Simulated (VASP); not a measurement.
# Hf8NO15 (a cell with a defect) in VASP: single point with PBE

Aim: the single point of Hf8NO15 (a cell with a defect) with PBE.

All numbers are computed with VASP 6.6.1; they aren't measurements. Logs are shortened: lines on timing, memory, paths and dates and some standing lists are left out, and cuts for length are marked.

## (1) The cell of the first run

The cell holds a defect, 24 atoms: a = 6.732 Å, b = 7.286 Å, c = 7.286 Å, α = 89.25°, β = 116.39°, γ = 63.61°.

## (2) Single point, PBE

The input, INCAR:

```
PREC = Accurate
ENCUT = 520
EDIFF = 1E-6
ISMEAR = 0
SIGMA = 0.01
LREAL = Auto
LASPH = T
NELM = 100
ALGO = Normal
ISIF = 2
LWAVE = F
LCHARG = F
GGA = PE
NELECT = 176.0
NBANDS = 106
LUSENCCL = F
```

The input, KPOINTS:

```
regular mesh
0
Gamma
  3 3 3
```

The input, POSCAR:

```
Hf8NO15
1.0
    4.2593369402      0.0000000000      5.2138671406
    5.1180000000      5.1857000000      0.0000000000
   -5.1180000000      5.1857000000      0.0000000000
Hf N O
8 1 15
Direct
    0.2095261206      0.0541744273      0.9873085057
    0.2107286610      0.5526013819      0.4859303595
    0.2971799365      0.4828656508      0.0651477200
    0.2913969191      0.9867138353      0.5556952436
    0.7857272070      0.4453162072      0.5117145304
    0.7922935418      0.9427371664      0.0135677588
    0.7032277715      0.0230575566      0.4441470713
    0.7070076965      0.5122358407      0.9424601044
    0.4829278739      0.3631696955      0.3978315713
    0.4810026284      0.8613110529      0.8971705434
    0.0200471579      0.3938724920      0.8643077540
    0.0187909112      0.8986458945      0.3604278431
    0.5189289682      0.1357904428      0.0995027109
    0.5203876629      0.6454824956      0.6071226253
    0.9888249410      0.0977919545      0.6429095509
    0.9750347353      0.6073163004      0.1338396471
    0.3359231358      0.0363276597      0.3018239190
    0.3445713923      0.5302344058      0.8034803959
    0.1607858448      0.8024420493      0.0342014197
    0.1583291494      0.3022745036      0.5360155768
    0.6642347543      0.4666993372      0.1945898546
    0.6607368769      0.9636638466      0.6981364984
    0.8312033991      0.7005933453      0.4577807123
    0.8411827145      0.1946824581      0.9648880836
```

Potentials or basis: VASP PAW PBE potentials, release 64 (Hf_pv, N, O).

The run is started by

```sh
$ cat potpaw_PBE.64/Hf_pv/POTCAR potpaw_PBE.64/N/POTCAR potpaw_PBE.64/O/POTCAR > POTCAR
$ mpirun -np 1 vasp_std > vasp.out
```

OUTCAR:

```text
PREC = Accurate
   ENCUT = 520
   EDIFF = 1E-6
   ISMEAR = 0
   LREAL = Auto
   LASPH = T
   NELM = 100
   ISIF = 2
   GGA = PE
   NELECT = 176.0

 ion  position               nearest neighbor table
   1  0.210  0.054  0.987-  17 2.04  19 2.05  10 2.13  24 2.15  11 2.16  15 2.20  13 2.23   6 3.33
                             8 3.41   7 3.41   4 3.43   3 3.44   5 3.46   6 3.55
   2  0.211  0.553  0.486-  18 2.05  20 2.06   9 2.12  23 2.19  12 2.20  16 2.25  14 2.28   5 3.36
                             3 3.37   8 3.40   6 3.45   4 3.45   7 3.49   5 3.51
   3  0.297  0.483  0.065-  19 2.05  18 2.12   9 2.12  21 2.16  11 2.17  13 2.23  16 2.24   5 3.34
                             8 3.34   7 3.35   2 3.37   6 3.41   1 3.44   8 3.57
   4  0.291  0.987  0.556-  20 2.04  17 2.05  12 2.13  22 2.15  10 2.18  14 2.18  15 2.22   7 3.33
                             6 3.41   5 3.43   1 3.43   8 3.44   2 3.45   7 3.55
   5  0.786  0.445  0.512-  21 2.06  23 2.07  14 2.15  20 2.16   9 2.19  15 2.21  11 2.25   3 3.34
                             2 3.36   7 3.37   8 3.41   4 3.43   1 3.46   2 3.51
   6  0.792  0.943  0.014-  22 2.04  24 2.06  13 2.12  16 2.14  19 2.15  12 2.22  10 2.24   1 3.33
                             4 3.41   3 3.41   8 3.44   2 3.45   7 3.46   1 3.55
   7  0.703  0.023  0.444-  22 2.06  23 2.10  15 2.14  17 2.17   9 2.17  13 2.19  12 2.27   4 3.33
                             3 3.35   5 3.37   1 3.41   6 3.46   2 3.49   4 3.55
   8  0.707  0.512  0.942-  21 2.03  24 2.05  18 2.12  16 2.14  14 2.15  11 2.23  10 2.23   3 3.34
                             2 3.40   1 3.41   5 3.41   6 3.44   4 3.44   3 3.57
   9  0.483  0.363  0.398-   3 2.12   2 2.12   7 2.17   5 2.19
  10  0.481  0.861  0.897-   1 2.13   4 2.18   8 2.23   6 2.24
  11  0.020  0.394  0.864-   1 2.16   3 2.17   8 2.23   5 2.25
  12  0.019  0.899  0.360-   4 2.13   2 2.20   6 2.22   7 2.27
  13  0.519  0.136  0.100-   6 2.12   7 2.19   1 2.23   3 2.23
  14  0.520  0.645  0.607-   8 2.15   5 2.15   4 2.18   2 2.28
  15  0.989  0.098  0.643-   7 2.14   1 2.20   5 2.21   4 2.22
  16  0.975  0.607  0.134-   6 2.14   8 2.14   3 2.24   2 2.25
  17  0.336  0.036  0.302-   1 2.04   4 2.05   7 2.17
  18  0.345  0.530  0.803-   2 2.05   3 2.12   8 2.12
  19  0.161  0.802  0.034-   1 2.05   3 2.05   6 2.15
  20  0.158  0.302  0.536-   4 2.04   2 2.06   5 2.16
  21  0.664  0.467  0.195-   8 2.03   5 2.06   3 2.16
  22  0.661  0.964  0.698-   6 2.04   7 2.06   4 2.15
  23  0.831  0.701  0.458-   5 2.07   7 2.10   2 2.19
  24  0.841  0.195  0.965-   8 2.05   6 2.06   1 2.15

  LATTYP: Found a base centered monoclinic cell.
 ALAT       =    10.2360000000
 B/A-ratio  =     1.0132278234
 C/A-ratio  =     0.6577262167
 COS(beta)  =    -0.6326544493

  Lattice vectors:

 A1 = (  -5.1180000000,   5.1857000000,   0.0000000000)
 A2 = (  -5.1180000000,  -5.1857000000,   0.0000000000)
 A3 = (   4.2593369402,   0.0000000000,   5.2138671406)

Analysis of symmetry for initial positions (statically):
=====================================================================
 Subroutine PRICEL returns:
 Original cell was already a primitive cell.

 Routine SETGRP: Setting up the symmetry group for a
 base centered monoclinic supercell.

 Subroutine GETGRP returns: Found  1 space group operations
 (whereof  1 operations were pure point group operations)
 out of a pool of  4 trial point group operations.

The static configuration has the point symmetry C_1 .

Analysis of symmetry for dynamics (positions and initial velocities):
=====================================================================
 Subroutine PRICEL returns:
 Original cell was already a primitive cell.

 Routine SETGRP: Setting up the symmetry group for a
 base centered monoclinic supercell.

 Subroutine GETGRP returns: Found  1 space group operations
 (whereof  1 operations were pure point group operations)
 out of a pool of  4 trial point group operations.

The dynamic configuration has the point symmetry C_1 .

 Subroutine INISYM returns: Found  1 space group operations
 (whereof  1 operations are pure point group operations),
 and found     1 'primitive' translations

----------------------------------------------------------------------------------------

                                     Primitive cell

  volume of cell :     276.7564

  direct lattice vectors                    reciprocal lattice vectors
     4.259336940  0.000000000  5.213867141     0.000000000 -0.000000000  0.191796218
[... 72 lines left out ...]
    -0.032564804  0.032139666  0.026602993     0.000000000 -0.000000000  0.333333333

  Length of vectors
     0.063932073  0.052925833  0.052925833

  Shift w.r.t. Gamma in fractional coordinates (k-lattice)
     0.000000000  0.000000000  0.000000000

 Subroutine IBZKPT returns following result:
 ===========================================

 Found     14 irreducible k-points:

 Following reciprocal coordinates:
            Coordinates               Weight
  0.000000  0.000000  0.000000      1.000000
  0.333333  0.000000  0.000000      2.000000
  0.000000  0.333333  0.000000      2.000000
  0.000000  0.000000  0.333333      2.000000
  0.333333  0.333333  0.000000      2.000000
 -0.333333  0.000000  0.333333      2.000000
 -0.333333  0.333333  0.000000      2.000000
  0.333333  0.000000  0.333333      2.000000
  0.000000  0.333333  0.333333      2.000000
  0.333333  0.333333  0.333333      2.000000
 -0.333333  0.333333  0.333333      2.000000
  0.000000 -0.333333  0.333333      2.000000
  0.333333 -0.333333  0.333333      2.000000
 -0.333333 -0.333333  0.333333      2.000000
   k-points           NKPTS =     14   k-points in BZ     NKDIM =     14   number of bands    NBANDS=    106
   number of dos      NEDOS =    301   number of ions     NIONS =     24
   total plane-waves  NPLWV = 145800
   dimension x,y,z NGX =    50 NGY =   54 NGZ =   54
   dimension x,y,z NGXF=   100 NGYF=  108 NGZF=  108
   ions per type =               8   1  15
   NGX,Y,Z   is equivalent  to a cutoff of  12.35, 12.32, 12.32 a.u.
   NGXF,Y,Z  is equivalent  to a cutoff of  24.69, 24.64, 24.64 a.u.
 SYSTEM =  unknown system
   PREC   = accura    normal or accurate (medium, high low for compatibility)
   ISTART =      0    job   : 0-new  1-cont  2-samecut
   ICHARG =      2    charge: 1-file 2-atom 10-const
   ISPIN  =      1    spin polarized calculation?
   LNONCOLLINEAR =      F non collinear calculations
   LSORBIT =      F    spin-orbit coupling
   LASPH  =      T    aspherical Exc in radial PAW
   ENCUT  =  520.0 eV  38.22 Ry    6.18 a.u.  12.52 13.55 13.55*2*pi/ulx,y,z
   NELM   =    100;   NELMIN=  2; NELMDL= -5     # of ELM steps
   EDIFF  = 0.1E-05   stopping-criterion for ELM
   LREAL  =      T    real-space projection
   EDIFFG = 0.1E-04   stopping-criterion for IOM
   NSW    =      0    number of steps for IOM
   IBRION =     -1    ionic relax: 0-MD 1-quasi-New 2-CG
   NFREE  =      0    steps in history (QN), initial steepest desc. (CG)
   ISIF   =      2    stress and relaxation
   ISYM   =      2    0-nonsym 1-usesym 2-fastsym
   POTIM  = 0.5000    time-step for ionic-motion
   TEBEG  =    0.0;   TEEND  =   0.0 temperature during run
   PSTRESS=    0.0 pullay stress
   NELECT =     176.0000    total number of electrons
   NUPDOWN=      -1.0000    fix difference up-down
   EMIN   =  10.00;   EMAX   =-10.00  energy-range for DOS
   EFERMI =   0.00;   METHOD = LEGACY
   ISMEAR =     0;   SIGMA  =   0.01  broadening in eV -4-tet -1-fermi 0-gaus
   EFERMI_NEDOS =   21; number of points for ismear=-14 and -15
   IALGO  =     38    algorithm
   IMIX   =      4    mixing-type and parameters
     AMIX     =   0.40;   BMIX     =  1.00
     AMIX_MAG =   1.60;   BMIX_MAG =  1.00
  volume/ion in A,a.u.               =      11.53        77.82
  Fermi-wavevector in a.u.,A,eV,Ry     =   1.407818  2.660390 26.966087  1.981952
  Thomas-Fermi vector in A             =   2.530039
   LORBIT       =      0    0 simple, 1 ext, 2 COOP (PROOUT), +10 PAW based schemes
   GGA     = PE    functional components
   LHFCALC =     F    Hartree Fock is set to
   AEXX    =    0.0000 exact exchange contribution
   IVDW    =     0    specifies the selected vdW correction
   LEPSILON=     F    determine dielectric tensor
   LRPA    =     F    only Hartree local field effects (RPA)
 non-spin polarized calculation
 Gauss-broadening in eV      SIGMA  =   0.01
  energy-cutoff  :      520.00
  volume of cell :      276.76
 maximum number of plane-waves:      7477
 NGX is ok and might be reduce to    50
   NGX = 25   NGY = 27   NGZ = 27

 number of electron     175.9999997 magnetization

 Free energy of the ion-electron system (eV)
  ---------------------------------------------------
  ext. energy  EPLUGINS =         0.00000000
  ---------------------------------------------------
  free energy    TOTEN  =      -238.46949638 eV

  energy without entropy =     -238.46949638  energy(sigma->0) =     -238.46949638

 E-fermi :   3.5602     XC(G=0): -11.4946

 val. band max:        3.4975938358   @ k =   0.0000   0.3333   0.3333
 cond. band min:       7.3223778238   @ k =  -0.3333   0.3333   0.3333
 fundamental gap:      3.8247839880
 Fermi energy:         3.5602006884

 k-point     1 :       0.0000    0.0000    0.0000
  band No.  band energies     occupation
      1     -26.5245      2.00000
      2     -26.4571      2.00000
      3     -26.4501      2.00000
      4     -26.4234      2.00000
      5     -26.3995      2.00000
      6     -26.3813      2.00000
[... 1431 lines left out ...]
     99       9.0068      0.00000
    100       9.1750      0.00000
 [bands above 100 left out]

------------------------ aborting loop because EDIFF is reached ----------------------------------------

  FORCE on cell =-STRESS in cart. coord.  units (eV):
  Direction    XX          YY          ZZ          XY          YZ          ZX
  --------------------------------------------------------------------------------------
  -------------------------------------------------------------------------------------
  Total       12.1518228     13.8256850     12.9605045     -0.1677600      0.3199598     -1.1965935
  in kB       70.3484260     80.0386241     75.0299859     -0.9711838      1.8522872     -6.9272300
  external PRESSURE =      75.1390120 kB  Pullay stress =       0.0000000 kB

 VOLUME and BASIS-vectors are now :
 -----------------------------------------------------------------------------
  energy-cutoff  :      520.00
  volume of cell :      276.76
      direct lattice vectors                 reciprocal lattice vectors
     4.259336940  0.000000000  5.213867141     0.000000000 -0.000000000  0.191796218
     5.118000000  5.185700000  0.000000000     0.097694412  0.096418998 -0.079808980
    -5.118000000  5.185700000  0.000000000    -0.097694412  0.096418998  0.079808980

 POSITION                                       TOTAL-FORCE (eV/Angst)
 -----------------------------------------------------------------------------------
     -3.88334      5.40082      1.09244        -0.041683      0.013091     -0.060121
      1.23879      5.38551      1.09871        -0.048536      0.016772     -0.054662
      3.40367      2.84183      1.54946         0.055321      0.012334      0.044715
      3.44711      7.99847      1.51930         0.038859      0.014861      0.058152
      3.00685      4.96287      4.09668         0.060898     -0.022382      0.052631
      8.13013      4.95911      4.13091         0.043608     -0.021257      0.054091
[... 16 lines left out ...]
      4.78309      6.00698      4.33378        -0.007886      0.015513      0.037958
     -0.35903      6.01318      4.38581         0.006236      0.003727      0.042694
 -----------------------------------------------------------------------------------
    total drift:                               -0.009020      0.013241     -0.001844

  FREE ENERGIE OF THE ION-ELECTRON SYSTEM (eV)
  ---------------------------------------------------
  free  energy   TOTEN  =      -238.4694963797 eV

  energy  without entropy=     -238.4694963797  energy(sigma->0) =     -238.46949638
```

Run time: 3.6 min. Hardware: 1 × NVIDIA H100 80GB with 1 thread of AMD EPYC 7R13 (Zen 3), shared host; peak memory 1.5 GiB.

Results:

| Quantity | Value |
| --- | --- |
| Free energy | -238.4695 eV |
| Largest force | 0.084 eV/Å |

Forces on the atoms (eV/Å):
```
Hf  -0.042  0.013 -0.060
Hf  -0.049  0.017 -0.055
Hf   0.055  0.012  0.045
Hf   0.039  0.015  0.058
Hf   0.061 -0.022  0.053
Hf   0.044 -0.021  0.054
Hf  -0.044 -0.015 -0.044
Hf  -0.044 -0.011 -0.058
N    0.038 -0.006  0.001
O    0.044  0.001 -0.009
O   -0.061 -0.001  0.007
O   -0.036 -0.002  0.004
O   -0.048  0.005  0.008
O   -0.052  0.015  0.006
O    0.037 -0.003 -0.004
O    0.057  0.001 -0.010
O    0.003 -0.010  0.037
O    0.023 -0.009  0.047
O   -0.007 -0.002 -0.041
O   -0.007 -0.014 -0.035
O   -0.006  0.001 -0.040
O   -0.004  0.018 -0.044
O   -0.008  0.016  0.038
O    0.006  0.004  0.043
```

Caveat: the cell carries a net charge on a neutralising background, which shifts energy and pressure; the cell is charged against a uniform background, so pressure and absolute levels hang on convention; spin-orbit coupling is left out, which moves the levels of the heavy elements.
